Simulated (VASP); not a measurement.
Calculation: PBE GGA, VASP's PBE PAW potentials (set 64) (plane waves; VASP).

VASP ran on this input.

INCAR:
```
ALGO = Normal
EDIFF = 1E-7
EDIFFG = -0.01
ENCUT = 480
GGA = PE
IBRION = 2
ISIF = 2
ISMEAR = 1
LASPH = .True.
LCHARG = .False.
LMAXMIX = 6
LREAL = .False.
LWAVE = .False.
NELM = 100
NSW = 30
PREC = Accurate
SIGMA = 0.1
SYSTEM = AuAl2
```

### POSCAR
```
AuAl2
1
    0.0000000000     3.0733364089     3.0279176442
    3.0733364089     0.0000000000     3.0279176442
    3.0733364089     3.0733364089     0.0000000000
Al Au
2 1
Direct
  0.2500000000   0.2500000000   0.2500000000
  0.7500000000   0.7500000000   0.7500000000
  0.0000000000   0.0000000000   0.0000000000
```

**KPOINTS**
```
kpoints
0
Gamma
8 8 8
```

POTCAR, in this order: Al Au (PBE.64 set). Program: vasp_std.

The run wrote:

OSZICAR:
```
       N       E                     dE             d eps       ncg     rms          rms(c)
DAV:   1     0.541488281849E+02    0.54149E+02   -0.66480E+03  1480   0.108E+03
DAV:   2    -0.112718749769E+02   -0.65421E+02   -0.60170E+02  1612   0.190E+02
DAV:   3    -0.131899788814E+02   -0.19181E+01   -0.18946E+01  1780   0.316E+01
DAV:   4    -0.132071501115E+02   -0.17171E-01   -0.17176E-01  1680   0.346E+00
DAV:   5    -0.132074060889E+02   -0.25598E-03   -0.25597E-03  1764   0.461E-01    0.849E+00
DAV:   6    -0.121138522577E+02    0.10936E+01   -0.62690E+00  1584   0.280E+01    0.410E+00
DAV:   7    -0.120387403705E+02    0.75112E-01   -0.30196E-01  1508   0.656E+00    0.182E+00
DAV:   8    -0.120127132937E+02    0.26027E-01   -0.30166E-02  1644   0.132E+00    0.407E-01
DAV:   9    -0.120115284393E+02    0.11849E-02   -0.41845E-03  1620   0.773E-01    0.189E-01
DAV:  10    -0.120116838513E+02   -0.15541E-03   -0.27187E-04  1520   0.133E-01    0.363E-02
DAV:  11    -0.120116800249E+02    0.38263E-05   -0.10075E-05  1748   0.280E-02    0.140E-02
DAV:  12    -0.120116822124E+02   -0.21875E-05   -0.54190E-06  1512   0.160E-02    0.332E-03
DAV:  13    -0.120116822346E+02   -0.22175E-07   -0.21563E-07  1308   0.470E-03
   1 F= -.12011682E+02 E0= -.12011200E+02  d E =-.120117E+02
```

**OUTCAR**
```
------------------------ aborting loop because EDIFF is reached ----------------------------------------
  FORCE on cell =-STRESS in cart. coord.  units (eV):
  Direction    XX          YY          ZZ          XY          YZ          ZX
  --------------------------------------------------------------------------------------
  Total       -1.0473364     -1.0473364     -1.0131447      0.0000000      0.0000000      0.0000000
  in kB      -29.3361097    -29.3361097    -28.3783935      0.0000000      0.0000000      0.0000000
  external PRESSURE =     -29.0168710 kB  Pullay stress =       0.0000000 kB
  volume of cell :       57.20
      direct lattice vectors                 reciprocal lattice vectors
     0.000000000  3.073336409  3.027917644    -0.162689642  0.162689642  0.165129987
     3.073336409  0.000000000  3.027917644     0.162689642 -0.162689642  0.165129987
     3.073336409  3.073336409  0.000000000     0.162689642  0.162689642 -0.165129987
 POSITION                                       TOTAL-FORCE (eV/Angst)
 -----------------------------------------------------------------------------------
      1.53667      1.53667      1.51396        -0.000000     -0.000000     -0.000000
      4.61000      4.61000      4.54188         0.000000      0.000000      0.000000
      0.00000      0.00000      0.00000        -0.000000      0.000000     -0.000000
 -----------------------------------------------------------------------------------
    total drift:                                0.000000     -0.000000      0.000000
  FREE ENERGIE OF THE ION-ELECTRON SYSTEM (eV)
  ---------------------------------------------------
  free  energy   TOTEN  =       -12.0116822346 eV

  energy  without entropy=      -12.0102369980  energy(sigma->0) =      -12.01120049

 reached required accuracy - stopping structural energy minimisation
```
(Selected blocks of OUTCAR.)

The compound is AuAl2 in the fluorite structure. This cell was strained or had an atom moved on purpose. The electron count is odd and the run is not spin-polarised, which forces a metal.
